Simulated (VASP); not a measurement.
An input for Quantum ESPRESSO's pw.x (written as the equivalent of a VASP run, and not itself run):

```
&CONTROL
  calculation = 'vc-relax'
  pseudo_dir = './pseudo'
  outdir = './out'
  tprnfor = .true.
  tstress = .true.
  nstep = 40
  forc_conv_thr = 0.00078
/
&SYSTEM
  ibrav = 0
  nat = 4
  ntyp = 2
  ecutwfc = 96
  occupations = 'smearing'
  smearing = 'methfessel-paxton'
  degauss = 0.00735
  input_dft = 'pbe'
  nspin = 2
  starting_magnetization(1) = 0.32
  starting_magnetization(2) = -0.01
/
&ELECTRONS
  conv_thr = 7.3e-08
  electron_maxstep = 100
/
&IONS
/
&CELL
/
ATOMIC_SPECIES
  Mn 54.938 Mn.upf
  Sb 121.760 Sb.upf
CELL_PARAMETERS angstrom
     2.0450274   -3.5420914   -0.0000000
     2.0450274    3.5420914    0.0000000
     0.0000000    0.0000000    5.5998151
ATOMIC_POSITIONS crystal
  Mn   0.0000000  0.0000000  0.5000000
  Mn   0.0000000  0.0000000  0.0000000
  Sb   0.3333330  0.6666670  0.2500000
  Sb   0.6666670  0.3333330  0.7500000
K_POINTS automatic
  9 9 6 0 0 0
```

Q: Translate this input to VASP (INCAR, KPOINTS, POSCAR, choice of POTCAR).

A: This is not unique; one that fits is 
POSCAR:
```
MnSb
1
    2.0450273902    -3.5420914225    -0.0000000000
    2.0450273902     3.5420914225     0.0000000000
    0.0000000000     0.0000000000     5.5998150702
Mn Sb
2 2
Direct
  0.0000000000   0.0000000000   0.5000000000
  0.0000000000   0.0000000000   0.0000000000
  0.3333330000   0.6666670000   0.2500000000
  0.6666670000   0.3333330000   0.7500000000
```

INCAR:
```
ALGO=Normal
EDIFF=1E-6
EDIFFG=-0.02
ENCUT=500
GGA=PE
IBRION=2
ISIF=3
ISMEAR=1
ISPIN=2
LASPH=.True.
LCHARG=.False.
LMAXMIX=4
LORBIT=10
LREAL=.False.
LWAVE=.False.
MAGMOM=2*3.2 2*-0.1
NELM=100
NSW=40
PREC=Accurate
SIGMA=0.1
SYSTEM=MnSb
```

**KPOINTS**
```
Automatic mesh
0
Gamma
9 9 6
0 0 0
```

POTCAR, in this order: Mn_pv Sb (PBE.64 set). Program: vasp_std.

What does not carry over: the potentials are each code's own (VASP's PAW set, PseudoDojo norm-conserving files in pw.x), so ENCUT and ecutwfc are chosen apart and not converted; conv_thr bounds pw.x's estimated SCF error, while EDIFF bounds the energy change between steps; starting_magnetization is a fraction of the valence charge and MAGMOM a moment in μB, so they match only roughly; forc_conv_thr acts on force components and is met together with etot_conv_thr.

The compound is MnSb in the NiAs type structure. It was relaxed first, which changed the volume by -5 %.
